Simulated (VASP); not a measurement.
ZrN (rock salt) relaxed at rising pressure, in one space group throughout; other phases were not tried. The pressures are those reached. Level of theory: PBE GGA, VASP's PBE PAW potentials (set 64) (plane waves; VASP).

| P (GPa) | V (Å³/atom) | k-mesh |
|---|---|---|
| 0.00 | 12.133 | 14×14×14 |
| 4.96 | 11.904 | 14×14×14 |
| 9.95 | 11.694 | 14×14×14 |
| 19.98 | 11.324 | 14×14×14 |
| 29.98 | 11.007 | 14×14×14 |

Question: Fit an equation of state and predict the volume at 44.90 GPa.

Answer: Least squares on the third-order Birch-Murnaghan form, P = (3B0/2)(y⁷ − y⁵)[1 + (3/4)(B′ − 4)(y² − 1)] with y = (V0/V)^(1/3), gives V0 = 12.133 Å³/atom, B0 = 249 GPa and B′ = 4.3, and so 10.605 Å³/atom. The run gave 10.604 Å³/atom, -0.0 % from the fit.

Pressures at which the relaxation failed are left out.

The compound is ZrN in the rock salt structure. The electron count is odd and the run is not spin-polarised, which forces a metal.
